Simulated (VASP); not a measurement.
Mo2Ru:

```
Mo Ru
1.0
     1.54801   -2.24747    0.00000
     1.54801    2.24747    0.00000
     0.00000    0.00000    6.77185
Mo Ru
2 1
Direct
  0.00000 0.00000 0.45937
  0.50000 0.50000 0.13077
  0.50000 0.50000 0.77591
```

The cell was built by a generator and needn't be a form met in nature.


* Program: VASP 6.6.1
* Task: relaxation of cell and atoms
* Functional: PBE
* Potentials or basis: VASP PAW PBE potentials, release 64 (Mo_sv, Ru_pv)
* Cutoff: 600 eV
* k mesh: 6 × 6 × 4
* Occupations: gaussian, width 0.1 eV
* Spin: no spin polarisation

At the start: pressure -0.1 GPa; volume 15.71 Å³/atom.

Q: Where does the relaxation end?

A: Over 7 steps the energy falls by 4.2 meV/atom and the volume is 15.65 Å³/atom (-0.3 %); space group Cmm2 (No. 35, to 0.05 Å).

The path:
| step | energy change (eV) | largest force (eV/Å) | pressure (GPa) | volume (Å³) |
| --- | --- | --- | --- | --- |
| 1 | 0.0000 | 0.1254 | -0.13 | 47.12 |
| 2 | -0.0112 | 0.1109 | -0.25 | 47.03 |
| 3 | -0.0112 | 0.1110 | -0.25 | 47.03 |
| 4 | -0.0122 | 0.0149 | 0.54 | 46.85 |
| 5 | -0.0123 | 0.0198 | 0.47 | 46.87 |
| 6 | -0.0120 | 0.0493 | -0.77 | 47.09 |
| 7 | -0.0125 | 0.0169 | -0.02 | 46.96 |

Final structure:
```
Mo Ru
1.0
     1.53777   -2.22256    0.00000
     1.53777    2.22256    0.00000
     0.00000    0.00000    6.86945
Mo Ru
2 1
Direct
  0.00000 0.00000 0.46025
  0.50000 0.50000 0.12886
  0.50000 0.50000 0.77693
```

Caveat: the k mesh is coarse (spacing up to 0.41 Å⁻¹), so the values aren't converged.

Cost: the PBE cell relaxation behind this (3 atoms in its input) needed 2 min on one MPI rank of Intel Xeon 6975P-C (Granite Rapids). Launch command: `mpirun -np 1 vasp_std > vasp.out`. The host was shared with other jobs, which can slow a run.
